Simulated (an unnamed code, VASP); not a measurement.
# CoO (zincblende prototype) in two plane-wave programs

One calculation is typed for both programs; each brings its own data sets. How far apart do they land? The cell is invented: As first built, before any earlier steps moved the atoms or strained the cell (in the runner's words): zincblende prototype, lattice guessed from radii. It may not be a known or stable phase. The two relaxations start from unlike cells of this crystal (the structure described is the unnamed code's start), so only their ends are compared.

Main program and level: unnamed code; plane waves, with VASP 6.6.1 beside it; PBE, DFT+U.

## (1) The structure

Symmetry: F-43m, No. 216, cubic system. The conventional cell has a = 4.492 Å, b = 4.492 Å, c = 4.492 Å, α = 90.00°, β = 90.00°, γ = 90.00°. Co has 4 O at 1.95 Å nearest. O has 4 Co at 1.95 Å nearest. As first built, before any earlier steps moved the atoms or strained the cell (in the runner's words): zincblende prototype, lattice guessed from radii. Farther neighbours and most contacts between anions are not listed.

## (2) the unnamed code: relaxation of cell and atoms, PBE, DFT+U

The unnamed code runs on its default PAW (the set named soft_2) files.

The relaxed volume is the usual yardstick between codes: in a stiff, nearly cubic crystal its relative difference is about their pressure difference at one cell divided by the bulk modulus.

Input file input.yaml:

```yaml
crystal:
  lattice:
    - [0.0, 2.2459, 2.2459]
    - [2.2459, 0.0, 2.2459]
    - [2.2459, 2.2459, 0.0]
  atoms:
    - { symbol: Co, position: [0.0, 0.0, 0.0], spin: 3.0 }
    - { symbol: O, position: [0.25, 0.25, 0.25] }
magnetization:
  spin_polarized: true
kpoints:
  mp_grid: { grid: [9, 9, 9] }
hamiltonian:
  xc: pbe
  hubbard:
    sites: [{ species: Co, l: d, u_eff: 3.5 }]
    projectors: ortho-atomic
scf:
  occupations: { method: fermi_dirac, width: 0.05 }
output: {}
relax:
  cell: {}
  max_steps: 40
```

Started as:

```sh
$ dft run input.yaml --threads 4 --pin off --max-ram 8192MiB --backend cpu --events-out ev --progress --plain --runs-dir out
```

Numbers of over 12 decimals in the logs are rounded to 6 here.

Output:

```text
Engine: dft, aarch64-unknown-linux-gnu
Pseudopotentials: kind: paw
Pseudopotential: Co, paw, valence charge 17, recommended cutoff 420 eV (normal), Co.paw
Pseudopotential: O, paw, valence charge 6, recommended cutoff 420 eV (normal), O.paw
Functional definition: PBE
  parameter kappa = 0.804
  parameter beta = 0.066725
  exchange = pbe_x(kappa = kappa, mu = beta*pi^2/3)
  correlation = pbe_c(beta = beta)
Crystal: 2 atoms, lattice volume = 22.657 Å³
Basis set: ecut = 420 eV, 459 PW (Γ), exchange–correlation on 48×48×48 points (8 copies of the dense FFT grid, shifted against one another)
Bands: 17, of which v1, the nominal top of the filled ones, is band 12 counted from 1 (11 counted from 0)
Symmetry: 24 space group operations
Space group: F-43m (ITA 216), of the structure as read, at distance tolerance 2.8e-5 Å
Magnetic group: BNS 216.74 (UNI 1576), of the structure as read, at distance tolerance 2.8e-5 Å
k-points: 35 of 729 (time reversal used)
Non-local potential: Co, projectors of the file, l = 0: 3, l = 1: 2, l = 2: 3, l = 3: 1
Non-local potential: O, projectors of the file, l = 0: 2, l = 1: 2, l = 2: 1
PAW form: soft (Blöchl's): semilocal exchange-correlation on the pseudo side does not see the compensation charge
PAW one-centre angular grid: Co, 590 points (default); XC on 64 Gauss nodes
PAW one-centre angular grid: O, 110 points (default); XC on 64 Gauss nodes
Initial density: superposition of atomic densities (chi_scale 0.1, normalization cell, long waves kept (reshape's long-wave potential 0.00 eV rms))
Starting moments: Σ|m| = 3 μB on 1 of 2 sites
Initial wavefunctions: pseudopotential atomic-orbital guess
Functional: x = pbe(κ = 0.804, μ = 0.219515), c = pbe(β = 0.066725)
SCF iter   1: F=—  HF=-5691.751952 eV  |F-HF|=—  |Δ(HF+E_count)|=         —  Δρ=2.52e-1 (↑6.37e-2 ↓2.52e-1)  dr2=1.68e1  dr2_m=2.11e0  M=2.109 μB ∫|m|=2.109 μB  β_m=0.30  ethr=3.10e-3  ⟨swp⟩=5.5  Hψ=5387  notcnv=0
preconditioner: auto → none  [metal: Δε(μ)=0.029 eV  Ē_g=14.429 eV  σ=0.050 eV  W_gap=0.14  n_scr=8 (ndim 8)  ℏωp=30.2 eV  f_vac=0.000  D(μ)=2.08/eV (n_scr^D=26)  sad-step TF]
SCF iter   2: F=—  HF=-5690.330130 eV  |F-HF|=—  |Δ(HF+E_count)|=    1.42e0  Δρ=5.82e-2 (↑4.80e-2 ↓5.82e-2)  dr2=7.59e-1  dr2_m=2.63e-1  M=3.000 μB ∫|m|=3.001 μB  β_m=1.00  ethr=3.10e-3  ⟨swp⟩=3.0  Hψ=3222  notcnv=0  defer=42
SCF iter   3: F=—  HF=-5690.399858 eV  |F-HF|=—  |Δ(HF+E_count)|=   6.97e-2  Δρ=2.86e-2 (↑2.34e-2 ↓2.86e-2)  dr2=2.01e-1  dr2_m=1.67e-2  M=2.992 μB ∫|m|=2.994 μB  β_m=0.30  ethr=3.10e-3  ⟨swp⟩=3.0  Hψ=2560  notcnv=0  defer=42
SCF iter   4: F=—  HF=-5690.646514 eV  |F-HF|=—  |Δ(HF+E_count)|=   2.47e-1  Δρ=2.04e-2 (↑9.58e-3 ↓2.04e-2)  dr2=3.23e-2  dr2_m=1.92e-2  M=2.961 μB ∫|m|=2.963 μB  β_m=0.30  ethr=8.75e-4  ⟨swp⟩=2.2  Hψ=1952  notcnv=0  defer=43
Mixer restart at iter 4: flushing history
spin-set hold released at iteration 4 (site moments contracting): the magnetisation degrees of freedom join the quasi-Newton model from the next iteration; the mixer history was flushed
SCF iter   5: F=—  HF=-5691.682674 eV  |F-HF|=—  |Δ(HF+E_count)|=         —  Δρ=2.71e-2 (↑5.97e-3 ↓2.71e-2)  dr2=3.18e-2  dr2_m=3.71e-2  M=3.000 μB ∫|m|=3.003 μB  β_m=1.00  ethr=1.40e-4  ⟨swp⟩=2.4  Hψ=1992  notcnv=0  defer=64
Mixer restart at iter 5: flushing history
SCF iter   6: F=—  HF=-5691.379968 eV  |F-HF|=—  |Δ(HF+E_count)|=   3.03e-1  Δρ=1.34e-2 (↑3.75e-3 ↓1.34e-2)  dr2=6.46e-2  dr2_m=5.11e-3  M=3.000 μB ∫|m|=3.004 μB  β_m=0.30  ethr=2.17e-4  ⟨swp⟩=2.6  Hψ=2330  notcnv=0  defer=67
SCF iter   7: F=—  HF=-5691.367764 eV  |F-HF|=—  |Δ(HF+E_count)|=   1.22e-2  Δρ=4.64e-3 (↑4.64e-3 ↓1.64e-3)  dr2=2.15e-3  dr2_m=1.18e-3  M=3.000 μB ∫|m|=3.004 μB  β_m=0.30  ethr=2.17e-4  ⟨swp⟩=2.3  Hψ=2102  notcnv=0  defer=73
SCF iter   8: F=—  HF=-5691.367348 eV  |F-HF|=—  |Δ(HF+E_count)|=   4.15e-4  Δρ=2.62e-3 (↑2.15e-3 ↓2.62e-3)  dr2=7.71e-4  dr2_m=9.81e-4  M=3.000 μB ∫|m|=3.004 μB  β_m=0.46  ethr=9.37e-6  ⟨swp⟩=2.3  Hψ=2073  notcnv=0  defer=73
[...]
SCF converged after 6 iterations
Magnetization: 3.0000 μB (13.0000 up, 10.0000 down)
Absolute magnetization: 3.0027 μB (∫|ρ↑−ρ↓|, with the PAW one-centre terms)
Spin contamination: 0.0039 ħ² per cell (⟨S²⟩ above its minimum at these occupations)
Per-site moments (μB) at R_I (Å): [(2.490896, 0.829601), (0.192227, 0.829601)]
Free energy (F): -5691.477595 eV
Harris-Foulkes:  -5691.477595 eV  (|F-HF|=0.00e0)
Internal energy: -5691.477566 eV  (E = F + TS)
E sigma→0 (E₀):  -5691.477580 eV
Entropy (-TS):   -0.000030 eV (-0.015 meV/atom)
Fermi energy:    9.408811 eV
--- Per-component energies (eV) ---
  E_band       = -408.024007
  E_kinetic    = 616.119449
  E_local      = -4001.637976  (includes V_loc(G=0)·N_el)
  E_nonlocal   = 513.238741
  E_hartree    = 1648.291443
  E_xc         = -228.083154
  E_vxc        = -292.945629  (∫ρ·V_xc dr)
  E_hubbard    = 0.610718  (on-site DFT+U / exact-exchange correction)
  E_vhub       = -11.565699  (the Hubbard potential's part of the band-sum identity)
  E_paw        = -1676.554268  (= ΣΔE_a)
  E_vpaw       = -527.818449  (= ΣTr[D̂ρ^β])
  E_aug_tail   = 0.002563  (compensation charges beyond the density's cutoff)
  E_ewald      = -2563.465082
  E_smearing   = -0.000030  (= −TS)
  E_closure    = -0.000000  (closes the sum)
  Σ components = -5691.477595   (vs F -5691.477595, Δ=0.00e0)
--- Forces (eV/Å), atoms counted from 1 ---
  atom   1  Co    -0.00000000    -0.00000000    -0.00000000
  atom   2  O     -0.00000000    -0.00000000    -0.00000000
  max |Σ_I F_I| component: 4.94e-17 eV/Å
--- Stress (GPa, compression-positive) ---
        0.014754      -0.000000      -0.000000
        0.000000       0.014754      -0.000000
        0.000000       0.000000       0.014754
  P = ⅓ Tr σ = 0.0148 GPa (0.148 kbar)
Occupation matrices written to <dir>
--- The result so far, ahead of a search for a lower minimum behind the relaxation; the run's own can be another ---
--- Relaxed structure (6 steps of the walk, 6 accepted, 2 SCFs on fresh bases) ---
  F+E_penalty+E_count = -5691.47759540 eV   max|allowed force component| = 1.605e-17 eV/Å   (the final SCF, on the basis selected at the relaxed cell)
  cell:  # Å, volume = 25.0480 Å³
    - [0, 2.322280, 2.322280]
    - [2.322280, 0, 2.322280]
    - [2.322280, 2.322280, 0]
  atoms:
    - { symbol: Co, position: [0, 0, 0] }
    - { symbol: O, position: [0.25, 0.25, 0.25] }
--- Search for a lower minimum behind the relaxation: the rows below count on from the relaxation's ---
[...]
preconditioner: auto → none  [metal: Δε(μ)=0.042 eV  Ē_g=13.655 eV  σ=0.050 eV  W_gap=0.21  n_scr=8 (ndim 8)  ℏωp=28.7 eV  f_vac=0.000  D(μ)=1.71/eV (n_scr^D=14)  sad-step TF]
[...]
spin-set hold released at iteration 4 (site moments contracting): the magnetisation degrees of freedom join the quasi-Newton model from the next iteration; the mixer history was flushed
[...]
SCF iter   9: F=—  HF=-5691.477290 eV  |F-HF|=—  |Δ(HF+E_count)|=   1.15e-3  Δρ=1.44e-3 (↑2.77e-4 ↓1.44e-3)  dr2=3.41e-4  dr2_m=1.40e-4  M=3.000 μB ∫|m|=3.005 μB  β_m=0.73  ethr=1.55e-5  ⟨swp⟩=2.1  Hψ=1684  notcnv=0  defer=73
SCF iter  10: F=—  HF=-5691.477591 eV  |F-HF|=—  |Δ(HF+E_count)|=   3.01e-4  Δρ=1.23e-4 (↑1.06e-4 ↓1.23e-4)  dr2=3.46e-7  dr2_m=2.69e-6  M=3.000 μB ∫|m|=3.005 μB  β_m=0.87  ethr=1.48e-6  ⟨swp⟩=2.2  Hψ=1546  notcnv=0  defer=73
iter 11 did not close the SCF: its close was put off for a magnetic moment that had not settled (scf_convergence_deferred on its scf_iter line)
SCF iter  11: F=-5691.477595 eV  HF=-5691.477595 eV  |F-HF|=2.70e-8  |Δ(HF+E_count)|=   4.23e-6  Δρ=2.46e-5 (↑8.34e-6 ↓2.46e-5)  dr2=3.79e-8  dr2_m=5.65e-8  M=3.000 μB ∫|m|=3.005 μB  β_m=0.93  ethr=4.35e-10  ⟨swp⟩=3.2  Hψ=3056  notcnv=0
SCF iter  12: F=-5691.477595 eV  HF=-5691.477595 eV  |F-HF|=3.58e-9  |Δ(HF+E_count)|=   4.78e-8  Δρ=6.40e-6 (↑4.69e-6 ↓6.40e-6)  dr2=1.14e-8  dr2_m=3.50e-9  M=3.000 μB ∫|m|=3.005 μB  ethr=1.65e-10  ⟨swp⟩=1.0  Hψ=3174  notcnv=0
SCF 1 converged in 12 iterations: F = -5691.477595 eV  dr2 = 1.14e-8
Symmetry: 4 space group operations
k-points: 105 of 729 (time reversal used)
Initial density: read from a saved state, or passed on in memory by an earlier SCF of this step, an earlier step, the calling program or the single point that the run made first
Initial wavefunctions: those read from a saved state, or passed on in memory by an earlier step or the calling program
iter 1 solved again at ethr=4.97e-11 eV; its pass at ethr=4.35e-6 eV (dr2=1.14e-8 eV) is discarded
SCF iter   1: F=—  HF=-5691.477595 eV  |F-HF|=—  |Δ(HF+E_count)|=         —  Δρ=6.41e-6 (↑4.69e-6 ↓6.41e-6)  dr2=1.14e-8  dr2_m=3.50e-9  M=3.000 μB ∫|m|=3.005 μB  ethr=4.97e-11  ⟨swp⟩=1.0  Hψ=22053  notcnv=0
SCF iter   2: F=—  HF=-5691.474935 eV  |F-HF|=—  |Δ(HF+E_count)|=   2.66e-3  Δρ=9.19e-4 (↑3.61e-4 ↓9.19e-4)  dr2=1.86e-4  dr2_m=2.53e-5  M=3.000 μB ∫|m|=3.005 μB  ethr=4.35e-6  ⟨swp⟩=1.0  Hψ=18520  notcnv=0
SCF iter   3: F=—  HF=-5691.477547 eV  |F-HF|=—  |Δ(HF+E_count)|=   2.61e-3  Δρ=3.29e-4 (↑3.29e-4 ↓2.91e-4)  dr2=5.42e-5  dr2_m=1.50e-6  M=3.000 μB ∫|m|=3.005 μB  ethr=2.35e-6  ⟨swp⟩=1.0  Hψ=9007  notcnv=0
SCF iter   4: F=—  HF=-5691.477595 eV  |F-HF|=—  |Δ(HF+E_count)|=   4.85e-5  Δρ=2.21e-5 (↑1.81e-5 ↓2.21e-5)  dr2=2.73e-7  dr2_m=9.11e-9  M=3.000 μB ∫|m|=3.005 μB  ethr=3.29e-7  ⟨swp⟩=1.0  Hψ=7980  notcnv=0
SCF converged after 6 iterations
Magnetization: 3.0000 μB (13.0000 up, 10.0000 down)
Absolute magnetization: 3.0027 μB (∫|ρ↑−ρ↓|, with the PAW one-centre terms)
Spin contamination: 0.0039 ħ² per cell (⟨S²⟩ above its minimum at these occupations)
Per-site moments (μB) at R_I (Å): [(2.490896, 0.829601), (0.192227, 0.829601)]
Free energy (F): -5691.477595 eV
Harris-Foulkes:  -5691.477595 eV  (|F-HF|=0.00e0)
Internal energy: -5691.477566 eV  (E = F + TS)
E sigma→0 (E₀):  -5691.477580 eV
Entropy (-TS):   -0.000030 eV (-0.015 meV/atom)
Fermi energy:    9.408811 eV
--- Per-component energies (eV) ---
  E_band       = -408.024007
  E_kinetic    = 616.119449
  E_local      = -4001.637976  (includes V_loc(G=0)·N_el)
  E_nonlocal   = 513.238741
  E_hartree    = 1648.291443
  E_xc         = -228.083154
  E_vxc        = -292.945629  (∫ρ·V_xc dr)
  E_hubbard    = 0.610718  (on-site DFT+U / exact-exchange correction)
  E_vhub       = -11.565699  (the Hubbard potential's part of the band-sum identity)
  E_paw        = -1676.554268  (= ΣΔE_a)
  E_vpaw       = -527.818449  (= ΣTr[D̂ρ^β])
  E_aug_tail   = 0.002563  (compensation charges beyond the density's cutoff)
  E_ewald      = -2563.465082
  E_smearing   = -0.000030  (= −TS)
  E_closure    = -0.000000  (closes the sum)
  Σ components = -5691.477595   (vs F -5691.477595, Δ=0.00e0)
--- Forces (eV/Å), atoms counted from 1 ---
  atom   1  Co    -0.00000000    -0.00000000    -0.00000000
  atom   2  O     -0.00000000    -0.00000000    -0.00000000
  max |Σ_I F_I| component: 4.94e-17 eV/Å
--- Stress (GPa, compression-positive) ---
        0.014754      -0.000000      -0.000000
        0.000000       0.014754      -0.000000
        0.000000       0.000000       0.014754
  P = ⅓ Tr σ = 0.0148 GPa (0.148 kbar)
--- Relaxed structure (6 steps of the walk, 6 accepted, 2 SCFs on fresh bases) ---
  F+E_penalty+E_count = -5691.47759540 eV   max|allowed force component| = 1.605e-17 eV/Å   (the final SCF, on the basis selected at the relaxed cell)
  cell:  # Å, volume = 25.0480 Å³
    - [0, 2.322280, 2.322280]
    - [2.322280, 0, 2.322280]
    - [2.322280, 2.322280, 0]
  atoms:
    - { symbol: Co, position: [0, 0, 0] }
    - { symbol: O, position: [0.25, 0.25, 0.25] }
```

Wall time 12 s (4 threads of Arm Neoverse V2, shared host); peak memory 0.57 GiB.

The column dr2 measures how far the density is from self-consistency, as an energy; F and HF (Harris–Foulkes) agree once it is small.

(Part 1 of 2 ends here.)

[Lines on the potential files, build, host, timing and source positions are cut from VASP's logs without a mark.]

[Logs are printed without paths, hosts, clocks, repeated set-up lines and the standing remarks that a program may print on its own settings, such as how far it seeks lower states.]

[Hosts, paths, dates, database ids (printed as entryN), source tags and the programs' standing remarks are cut or masked in the printed files.]

[VASP runs that did not converge can be left out without a line of their own.]
